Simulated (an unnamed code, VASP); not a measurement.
**One calculation of ZrSeS, two programs**

INCAR

```
SYSTEM = ZrSeS
PREC = Accurate ; ENCUT = 520
EDIFF = 1E-6 ; ISMEAR = 0
SIGMA = 0.05 ; LREAL = .False.
LASPH = .True. ; NELM = 80
ALGO = Fast ; ISIF = 2
LWAVE = .False. ; LCHARG = .False.
LDIPOL = .True. ; IDIPOL = 3
DIPOL = 0.5 0.5 0.398 ; GGA = PE
IVDW = 12 ; NBANDS = 33
```

KPOINTS

```
regular mesh
0
Gamma
  9 9 1
  0 0 0
```

Contents of POSCAR:

```
ZrSeS
1.0
    3.7015346297      0.0000000000      0.0000000000
   -1.8507673148      3.2056230224      0.0000000000
    0.0000000000      0.0000000000     23.5961113488
Zr S Se
2 2 2
Direct
    0.0000000000      0.0000000000      0.2605226801
    0.0000000000      0.5000000000      0.5431139756
    0.3333333333      0.6666666667      0.3198855762
    0.3333333333      1.1666666667      0.6024768717
    0.6666666667      0.3333333333      0.1907093899
    0.6666666667      0.8333333333      0.4733006854
```

Input for the unnamed code:

```yaml
crystal:
  lattice:
    - [3.7015346297, 0.0, 0.0]
    - [-1.8507673148, 3.2056230224, 0.0]
    - [0.0, 0.0, 23.5961113488]
  atoms:
    - { symbol: Zr, position: [0.0, 0.0, 0.2605226801] }
    - { symbol: S, position: [0.3333333333, 0.6666666667, 0.3198855762] }
    - { symbol: Se, position: [0.6666666667, 0.3333333333, 0.1907093899] }
    - { symbol: Zr, position: [0.0, 0.5, 0.5431139756] }
    - { symbol: S, position: [0.3333333333, 1.1666666667, 0.6024768717] }
    - { symbol: Se, position: [0.6666666667, 0.8333333333, 0.4733006854] }
basis:
  ecutwfc: 420
kpoints:
  mp_grid: { grid: [9, 9, 1] }
hamiltonian:
  xc: pbe
  dispersion: d3bj
scf:
  occupations: { method: gaussian, width: 0.05 }
output:
  forces: true
  eigenvalues: true
efield:
  axis: 3
  dipole_correction: true
  ramp_width: 0.04
```

Alike in both runs: task single point; functional PBE; dispersion D3(BJ); k mesh 9 × 9 × 1; occupations gaussian, width 0.05 eV; no spin polarisation.

|  | VASP | unnamed code |
| --- | --- | --- |
| version | VASP 6.6.1 | unnamed code |
| potentials or method | VASP PAW PBE potentials, release 64 (Zr_sv, S, Se) | scalar-relativistic, plane waves, PAW |
| plane-wave cutoff (eV) | 520 | 420 |
| valence electrons in the cell | 48 | 68 |

```tsv
	VASP	unnamed code	unnamed code less VASP
gap on the k mesh at the Fermi level (eV)	0.53	0.54	+0.007
least direct gap on the mesh (eV)	1.19	1.19	+0.007
rms of the force components (eV/Å)	0.025	0.022	-0.0035
```

The two sets of potentials don't hold the same shells in valence.

Cost of the runs:

|  | unnamed code | VASP |
| --- | --- | --- |
| wall time | 26 s | not given |
| run on | 1 thread | 1 core |
| processor | Intel Xeon Platinum 8259CL (Skylake/Cascade Lake) | Intel Xeon 6975P-C (Granite Rapids) |
| launch command | `dft run input.yaml --threads 1 --pin off --max-ram 3072MiB --backend cpu --events-out ev --progress --plain --runs-dir out` | `mpirun -np 1 vasp_std > vasp.out` |

Each run was timed once on a host shared with other jobs, which can slow it. A run may also have computed things that aren't shown. The unnamed code was a development build. These times show the scale of the cost.
